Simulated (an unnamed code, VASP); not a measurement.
# Ta2NF2 in two plane-wave programs, part 2 of 2

Aim: how closely do two programs agree when they are given the same cell, functional and k mesh? The cell is taken from a series of runs on this material, whose earlier steps may have relaxed, scaled, displaced or heated it; both programs get it as it stands.

VASP 6.6.1 and the unnamed code.

So far. Step 3 (VASP: single point, PBE, pair 1): The run ends at a pressure of 0.08 GPa, with forces up to 0.026 eV/Å.

**6. VASP: single point, PBE, pair 2**

Level of this step: PBE; plane waves and PAW (N, Ta_pv, F) (VASP).

With cell and atoms fixed, the geometry can't cause a difference; cores, projectors, grids and the points listed under the comparison can.

The input, INCAR:

```
SYSTEM = Ta2NF2
PREC = Accurate
ENCUT = 520
EDIFF = 1E-06
NELM = 120
ISMEAR = 1
SIGMA = 0.2
LREAL = .FALSE.
ALGO = Normal
GGA = PE
NBANDS = 51
LASPH = .TRUE.
LORBIT = 11
LWAVE = .FALSE.
LCHARG = .FALSE.
ISIF = 2
LDIPOL = .TRUE.
IDIPOL = 3
DIPOL = 0.5 0.5 0.301
LVHAR = .TRUE.
GGA_COMPAT = .FALSE.
NELMDL = -8
KPAR = 2
```

The input, POSCAR:

```
Ta2NF2
1.0
    3.3022391433      0.0000000000      0.0000000000
    0.0000000000      5.7196459749      0.0000000000
    0.0000000000      0.0000000000     33.2000000000
N Ta F
2 4 4
Direct
    0.5000000000      0.4983112050      0.3000356565
    0.0000000000      0.0016887950      0.3023739821
    0.0000000000      0.3357230341      0.3310256555
    0.5000000000      0.8309436326      0.3310994146
    0.5000000000      0.1642769659      0.2713839831
    0.0000000000      0.6690563674      0.2713102240
    0.5000000000      0.1674959082      0.3707439563
    0.0000000000      0.6658374252      0.3716055595
    0.0000000000      0.3325040918      0.2316656823
    0.5000000000      0.8341625748      0.2308040791
```

The input, KPOINTS:

```
Automatic mesh
0
Gamma
12 6 1
0 0 0
```

The projector-augmented-wave data sets are N, Ta_pv and F (PBE family, release 64).

The run is started by

```bash
> mpirun -np 2 vasp_std
```

Numbers of over 12 decimals in the logs are rounded to 6 here.

Log:

```text
[... set-up lines as in an earlier step ...]
 entering main loop
       N       E                     dE             d eps       ncg     rms          rms(c)
DAV:   1     0.787195937686E+03    0.78720E+03   -0.39965E+04  3544   0.128E+03
DAV:   2     0.811680220677E+01   -0.77908E+03   -0.75805E+03  3922   0.325E+02
DAV:   3    -0.937146492960E+02   -0.10183E+03   -0.10064E+03  3407   0.117E+02
DAV:   4    -0.971571881114E+02   -0.34425E+01   -0.34052E+01  3616   0.229E+01
[...]
DAV:  27    -0.863729953206E+02   -0.32788E-05   -0.12006E-07  2061   0.982E-04    0.154E-04
DAV:  28    -0.863729967587E+02   -0.14381E-05   -0.46162E-08  2021   0.587E-04    0.911E-05
DAV:  29    -0.863729971589E+02   -0.40020E-06   -0.85638E-09  1863   0.305E-04
   1 F= -.86372997E+02 E0= -.86377176E+02  d E =0.125366E-01
```

OUTCAR, selected parts (step 6):

```text
  Total        0.1620474      0.5444006      0.1808177      0.0000000     -0.0068837      0.0000000
  in kB        0.4140348      1.3909561      0.4619934      0.0000000     -0.0175879      0.0000000
  external PRESSURE =       0.7556615 kB  Pullay stress =       0.0000000 kB

 POSITION                                       TOTAL-FORCE (eV/Angst)
 -----------------------------------------------------------------------------------
      1.65112      2.85016      9.96118         0.000000     -0.003979     -0.028637
      0.00000      0.00966     10.03882         0.000000      0.003979      0.028637
      0.00000      1.92022     10.99005         0.000000      0.126819      0.032419
      1.65112      4.75270     10.99250         0.000000     -0.145233      0.061709
      1.65112      0.93961      9.00995         0.000000     -0.126819     -0.032419
      0.00000      3.82677      9.00750         0.000000      0.145233     -0.061709
      1.65112      0.95802     12.30870         0.000000      0.006914      0.009222
      0.00000      3.80835     12.33730         0.000000     -0.000531      0.037675
      0.00000      1.90181      7.69130         0.000000     -0.006914     -0.009222
      1.65112      4.77111      7.66270         0.000000      0.000531     -0.037675
 -----------------------------------------------------------------------------------
    total drift:                                0.000000     -0.000043      0.000023

  FREE ENERGIE OF THE ION-ELECTRON SYSTEM (eV)
  ---------------------------------------------------
  free  energy   TOTEN  =       -86.3729971589 eV

  energy  without entropy=      -86.3855337294  energy(sigma->0) =      -86.37717602

[... 2 parts as in an earlier step ...]

[... 1 further part left out ...]
[key lines of the parts left out:]
E-fermi :  -1.6658
```

The run ends at a pressure of 0.08 GPa, with forces up to 0.16 eV/Å.

**7. The unnamed code: single point, PBE, pair 2**

The same cell, functional, mesh and smearing now go to the unnamed code, which takes its cutoff from its data sets.

The cell is taken from a series of runs on this material, whose earlier steps may have relaxed, scaled, displaced or heated it; both programs get it as it stands.

The input, input.yaml:

```yaml
crystal:
  lattice:
    - [3.3022391433, 0.0, 0.0]
    - [0.0, 5.7196459749, 0.0]
    - [0.0, 0.0, 33.2]
  atoms:
    - { symbol: "N", position: [0.5, 0.498311205, 0.3000356565] }
    - { symbol: "N", position: [0.0, 0.001688795, 0.3023739821] }
    - { symbol: Ta, position: [0.0, 0.3357230341, 0.3310256555] }
    - { symbol: Ta, position: [0.5, 0.8309436326, 0.3310994146] }
    - { symbol: Ta, position: [0.5, 0.1642769659, 0.2713839831] }
    - { symbol: Ta, position: [1.0, 0.6690563674, 0.271310224] }
    - { symbol: F, position: [0.5, 0.1674959082, 0.3707439563] }
    - { symbol: F, position: [1.0, 0.6658374252, 0.3716055595] }
    - { symbol: F, position: [0.0, 0.3325040918, 0.2316656823] }
    - { symbol: F, position: [0.5, 0.8341625748, 0.2308040791] }
  periodic: [true, true, false]
kpoints:
  mp_grid: { grid: [12, 6, 1] }
hamiltonian:
  xc: pbe
  pseudopotentials: { kind: paw, paw: { folder: soft_1 } }
scf:
  occupations: { method: methfessel_paxton, width: 0.2 }
output:
  forces: true
  stress: true
  eigenvalues: true
```

The run is started by

```bash
> dft run input.yaml --threads 8 --pin off --max-ram 16384MiB --backend cpu --events-out ev --progress --plain --runs-dir out
```

Log:

```text
[...]
Crystal: 10 atoms, lattice volume = 627.070 Å³
Basis set: ecut = 420 eV, 12287 PW (Γ), exchange–correlation on 48×80×450 points (8 copies of the dense FFT grid, shifted against one another)
Bands: 55, of which v1, the nominal top of the filled ones, is band 45 counted from 1 (44 counted from 0)
Symmetry: 4 space group operations
[...]
k-points: 28 of 72
[...]
k-point 1: bands = [... 41 lower, -6.2127, -5.9142, -4.1458, -3.7247, -3.7038, -3.4130, -2.6819, -2.4431, ... 6 higher]
  k-point 2: bands = [... 41 lower, -6.5346, -5.5350, -4.3128, -4.0827, -3.9649, -2.9525, -2.7736, -2.5573, ... 6 higher]
  k-point 27: bands = [... 41 lower, -7.4369, -3.4316, -3.4316, -3.3263, -3.3263, -2.6753, -2.6753, -1.8848, ... 6 higher]
  ° read free of the cell's end (the report's vacuum.weakly_bound_levels)
[key lines of the parts left out:]
SCF converged after 10 iterations
Free energy (F): -43738.483356 eV
Fermi energy:    -3.646401 eV
P = ½ c Tr σ = -0.0709 N/m
```

The job ended after 13 s (8 threads of Arm Neoverse V2, shared host; peak memory 2.2 GiB).

**8. Differences**

What differs besides the data sets and the points named for the pairs above, as far as they apply: the data sets hold 90 valence electrons in the unnamed code (on its PAW soft_1 files) and 82 in VASP. Total energies have different zeros and are not compared.

Forces (eV/Å; atoms numbered as in POSCAR):

```
atom        unnamed x, y, z           VASP x, y, z
  N1  0.000, -0.004, -0.030  0.000, -0.004, -0.029
  N2    0.000, 0.004, 0.030    0.000, 0.004, 0.029
 Ta3   0.000, 0.124, -0.003    0.000, 0.127, 0.032
 Ta4   0.000, -0.144, 0.023   0.000, -0.145, 0.062
 Ta5   0.000, -0.124, 0.003  0.000, -0.127, -0.032
 Ta6   0.000, 0.144, -0.023   0.000, 0.145, -0.062
  F7   0.000, 0.008, -0.018    0.000, 0.007, 0.009
  F8   0.000, -0.002, 0.011   0.000, -0.001, 0.038
  F9   0.000, -0.008, 0.018  0.000, -0.007, -0.009
 F10   0.000, 0.002, -0.011   0.000, 0.001, -0.038
```

The forces differ by 17 meV/Å r.m.s., which is 30.9 % of the r.m.s. force of 0.054 eV/Å (both taken over all components). Where the cell holds vacuum, a pressure given here is an average over it and none of the material.

**9. VASP: single point, PBE, pair 3**

With cell and atoms fixed, the geometry can't cause a difference; cores, projectors, grids and the points listed under the comparison can.

INCAR is that of step 6.

The input, POSCAR:

```
Ta2NF2
1.0
    3.3022391433      0.0000000000      0.0000000000
    0.0000000000      5.7196459749      0.0000000000
    0.0000000000      0.0000000000     33.2000000000
N Ta F
2 4 4
Direct
    0.5000000000      0.4966224100      0.2988664937
    0.0000000000      0.0033775900      0.3035431449
    0.0000000000      0.3381127348      0.3309887760
    0.5000000000      0.8285539318      0.3311362941
    0.5000000000      0.1618872652      0.2714208626
    0.0000000000      0.6714460682      0.2712733445
    0.5000000000      0.1683251497      0.3703131547
    0.0000000000      0.6650081837      0.3720363611
    0.0000000000      0.3316748503      0.2320964839
    0.5000000000      0.8349918163      0.2303732775
```

KPOINTS is that of step 6.

The run is started by

```bash
> mpirun -np 2 vasp_std
```

Log:

```text
[... set-up lines as in an earlier step ...]
 entering main loop
       N       E                     dE             d eps       ncg     rms          rms(c)
DAV:   1     0.792033877134E+03    0.79203E+03   -0.39910E+04  3536   0.128E+03
DAV:   2     0.859285775351E+01   -0.78344E+03   -0.76307E+03  3956   0.325E+02
DAV:   3    -0.937358102496E+02   -0.10233E+03   -0.10115E+03  3428   0.117E+02
DAV:   4    -0.971593073820E+02   -0.34235E+01   -0.33861E+01  3616   0.229E+01
[...]
DAV:  27    -0.863883255529E+02   -0.26433E-05   -0.82385E-08  2000   0.134E-03    0.330E-04
DAV:  28    -0.863883274084E+02   -0.18555E-05   -0.10280E-07  2029   0.140E-03    0.327E-04
DAV:  29    -0.863883277817E+02   -0.37328E-06   -0.12721E-08  1911   0.674E-04
   1 F= -.86388328E+02 E0= -.86392354E+02  d E =0.120779E-01
```

Hardware: 2 MPI ranks of Intel Xeon Platinum 8488C (Sapphire Rapids), shared host.

OUTCAR, selected parts (step 9):

```text
  Total       -0.1383464      0.3628083      0.4439594      0.0000000      0.0673388      0.0000000
  in kB       -0.3534783      0.9269837      1.1343264      0.0000000      0.1720522      0.0000000
  external PRESSURE =       0.5692773 kB  Pullay stress =       0.0000000 kB

 POSITION                                       TOTAL-FORCE (eV/Angst)
 -----------------------------------------------------------------------------------
      1.65112      2.84050      9.92237         0.000000     -0.003387     -0.040878
      0.00000      0.01932     10.07763         0.000000      0.003387      0.040878
      0.00000      1.93389     10.98883         0.000000      0.262506      0.081646
      1.65112      4.73904     10.99372         0.000000     -0.271731      0.152606
      1.65112      0.92594      9.01117         0.000000     -0.262506     -0.081646
      0.00000      3.84043      9.00628         0.000000      0.271731     -0.152606
      1.65112      0.96276     12.29440         0.000000      0.017263     -0.002501
      0.00000      3.80361     12.35161         0.000000      0.001780      0.044710
      0.00000      1.89706      7.70560         0.000000     -0.017263      0.002501
      1.65112      4.77586      7.64839         0.000000     -0.001780     -0.044710
 -----------------------------------------------------------------------------------
    total drift:                                0.000000     -0.000006     -0.000039

  FREE ENERGIE OF THE ION-ELECTRON SYSTEM (eV)
  ---------------------------------------------------
  free  energy   TOTEN  =       -86.3883277817 eV

  energy  without entropy=      -86.4004056385  energy(sigma->0) =      -86.39235373

[... 2 parts as in an earlier step ...]

[... 1 further part left out ...]
[key lines of the parts left out:]
E-fermi :  -1.6776
```

The run ends at a pressure of 0.06 GPa, with forces up to 0.31 eV/Å.

**10. The unnamed code: single point, PBE, pair 3**

The same cell, functional, mesh and smearing now go to the unnamed code, which takes its cutoff from its data sets.

The cell is taken from a series of runs on this material, whose earlier steps may have relaxed, scaled, displaced or heated it; both programs get it as it stands.

input.yaml, the sections that differ from step 7:

```yaml
crystal:
  lattice:
    - [3.3022391433, 0.0, 0.0]
    - [0.0, 5.7196459749, 0.0]
    - [0.0, 0.0, 33.2]
  atoms:
    - { symbol: "N", position: [0.5, 0.49662241, 0.2988664937] }
    - { symbol: "N", position: [0.0, 0.00337759, 0.3035431449] }
    - { symbol: Ta, position: [0.0, 0.3381127348, 0.330988776] }
    - { symbol: Ta, position: [0.5, 0.8285539318, 0.3311362941] }
    - { symbol: Ta, position: [0.5, 0.1618872652, 0.2714208626] }
    - { symbol: Ta, position: [1.0, 0.6714460682, 0.2712733445] }
    - { symbol: F, position: [0.5, 0.1683251497, 0.3703131547] }
    - { symbol: F, position: [1.0, 0.6650081837, 0.3720363611] }
    - { symbol: F, position: [0.0, 0.3316748503, 0.2320964839] }
    - { symbol: F, position: [0.5, 0.8349918163, 0.2303732775] }
  periodic: [true, true, false]
# kpoints, hamiltonian, scf, output: as in step 7
```

The run is started by

```bash
> dft run input.yaml --threads 8 --pin off --max-ram 16384MiB --backend cpu --events-out ev --progress --plain --runs-dir out
```

Log:

```text
[...]
Crystal: 10 atoms, lattice volume = 627.070 Å³
Basis set: ecut = 420 eV, 12287 PW (Γ), exchange–correlation on 48×80×450 points (8 copies of the dense FFT grid, shifted against one another)
Bands: 55, of which v1, the nominal top of the filled ones, is band 45 counted from 1 (44 counted from 0)
Symmetry: 4 space group operations
[...]
k-points: 28 of 72
[...]
k-point 1: bands = [... 41 lower, -6.2091, -5.9163, -4.1524, -3.8019, -3.7133, -3.3893, -2.7522, -2.4327, ... 6 higher]
  k-point 2: bands = [... 41 lower, -6.5248, -5.5430, -4.3259, -4.1561, -3.9589, -2.9600, -2.7957, -2.5130, ... 6 higher]
  k-point 27: bands = [... 41 lower, -7.4241, -3.4520, -3.4520, -3.3419, -3.3419, -2.6909, -2.6909, -1.8779, ... 6 higher]
  ° read free of the cell's end (the report's vacuum.weakly_bound_levels)
[key lines of the parts left out:]
SCF converged after 10 iterations
Free energy (F): -43738.498711 eV
Fermi energy:    -3.657494 eV
P = ½ c Tr σ = -0.2765 N/m
```

Wall time 13 s (8 threads of Arm Neoverse V2, shared host); peak memory 2.2 GiB.

**11. Comparison**

What differs besides the data sets and the points named for the pairs above, as far as they apply: the data sets hold 90 valence electrons in the unnamed code (on its PAW soft_1 files) and 82 in VASP. Total energies have different zeros and are not compared.

Forces (eV/Å; atoms numbered as in POSCAR):

```
atom        unnamed x, y, z           VASP x, y, z
  N1  0.000, -0.003, -0.043  0.000, -0.003, -0.041
  N2    0.000, 0.003, 0.043    0.000, 0.003, 0.041
 Ta3    0.000, 0.258, 0.048    0.000, 0.263, 0.082
 Ta4   0.000, -0.269, 0.114   0.000, -0.272, 0.153
 Ta5  0.000, -0.258, -0.048  0.000, -0.263, -0.082
 Ta6   0.000, 0.269, -0.114   0.000, 0.272, -0.153
  F7   0.000, 0.020, -0.029   0.000, 0.017, -0.003
  F8   0.000, -0.001, 0.018    0.000, 0.002, 0.045
  F9   0.000, -0.020, 0.029   0.000, -0.017, 0.003
 F10   0.000, 0.001, -0.018  0.000, -0.002, -0.045
```

The forces differ by 17 meV/Å r.m.s., which is 15.3 % of the r.m.s. force of 0.109 eV/Å (both taken over all components). Where the cell holds vacuum, a pressure given here is an average over it and none of the material.

**12. What came out**

* r.m.s. force difference (single point, PBE, pair 1): 17 meV/Å
* r.m.s. force difference (single point, PBE, pair 2): 17 meV/Å
* r.m.s. force difference (single point, PBE, pair 3): 17 meV/Å

What this shows: The r.m.s. force difference is 17 meV/Å (single point, PBE, pair 1), beyond the 12 meV/Å picked in this series as the mark of a large difference. The data sets hold unlike numbers of valence electrons (90 in the unnamed code and 82 in VASP), so part of the differences may come from the potentials. Single point, PBE, pair 1, VASP with the data sets N, Ta_sv_GW and F: r.m.s. force difference goes from 17 to 9.1 meV/Å. What causes the difference of the single point, PBE, pair 2 pair stays open here. What causes the difference of the single point, PBE, pair 3 pair stays open here. 3 further pairs of this series are not shown here. How closely two codes agree says nothing of how well the functional describes the real material.

[Lines on the potential files, build, host, timing and source positions are cut from VASP's logs without a mark.]

[Logs are printed without paths, hosts, clocks, repeated set-up lines and the standing remarks that a program may print on its own settings, such as how far it seeks lower states.]

[Hosts, paths, dates, database ids (printed as entryN), source tags and the programs' standing remarks are cut or masked in the printed files.]

[VASP runs that did not converge can be left out without a line of their own.]
